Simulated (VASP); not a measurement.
An input for Quantum ESPRESSO's pw.x (written as the equivalent of a VASP run, and not itself run):

```
&CONTROL
  calculation = 'vc-relax'
  pseudo_dir = './pseudo'
  outdir = './out'
  tprnfor = .true.
  tstress = .true.
  nstep = 60
  forc_conv_thr = 0.00078
/
&SYSTEM
  ibrav = 0
  nat = 3
  ntyp = 2
  ecutwfc = 76
  occupations = 'smearing'
  smearing = 'methfessel-paxton'
  degauss = 0.00735
  input_dft = 'vdw-df2-b86r'
/
&ELECTRONS
  conv_thr = 7.3e-08
  electron_maxstep = 100
/
&IONS
/
&CELL
/
ATOMIC_SPECIES
  Al 26.982 Al.upf
  B 10.810 B.upf
CELL_PARAMETERS angstrom
     1.4970541   -2.5929733    0.0000000
     1.4970541    2.5929733   -0.0000000
    -0.0000000    0.0000000    3.2763819
ATOMIC_POSITIONS crystal
  Al   0.0000000  0.0000000  0.0000000
  B    0.3333330  0.6666670  0.5000000
  B    0.6666670  0.3333330  0.5000000
K_POINTS automatic
  11 11 8 0 0 0
```

### Question
Write the VASP files for the same calculation (rev-vdW-DF2).

### Answer
Several could match; the one computed here: 
### INCAR
```
PARAM1=0.1234568
EDIFF=1E-6   # SCF stop (eV)
GGA=MK
NSW=60
LCHARG=.FALSE.
LWAVE=.FALSE.
SIGMA=0.1   # width (eV)
PARAM2=0.7114
AGGAC=0.0
LUSE_VDW=.TRUE.
ISMEAR=1   # Methfessel-Paxton
SYSTEM=AlB2
LASPH=.TRUE.
LREAL=.FALSE.   # projection in real space or not
NELM=100   # most electronic steps
ISIF=3   # ions, shape and volume
IBRION=2   # conjugate gradients
PREC=Accurate
EDIFFG=-0.02
ALGO=Normal
ENCUT=520
ZAB_VDW=-1.8867
```

### KPOINTS
```
Automatic
0
G
11 11 8
0 0 0
```

### POSCAR
```
AlB2
1.0
  1.4970540774  -2.5929732658   0.0000000000
  1.4970540774   2.5929732658   0.0000000000
  0.0000000000   0.0000000000   3.2763819322
Al B
1 2
direct
  0.0000000000   0.0000000000   0.0000000000
  0.3333330000   0.6666670000   0.5000000000
  0.6666670000   0.3333330000   0.5000000000
```

POTCAR, in this order: Al B (PBE.64 set). Program: vasp_std.

The two are equivalent in intent, not identical: the potentials are each code's own (VASP's PAW set, PseudoDojo norm-conserving files in pw.x), so ENCUT and ecutwfc are chosen apart and not converted; conv_thr bounds pw.x's estimated SCF error, while EDIFF bounds the energy change between steps; forc_conv_thr acts on force components and is met together with etot_conv_thr.

The compound is AlB2 in the AlB2 type structure. This run relaxes it. Symmetry was kept, so distortions that lower it aren't found. The start is the result of an earlier pass.
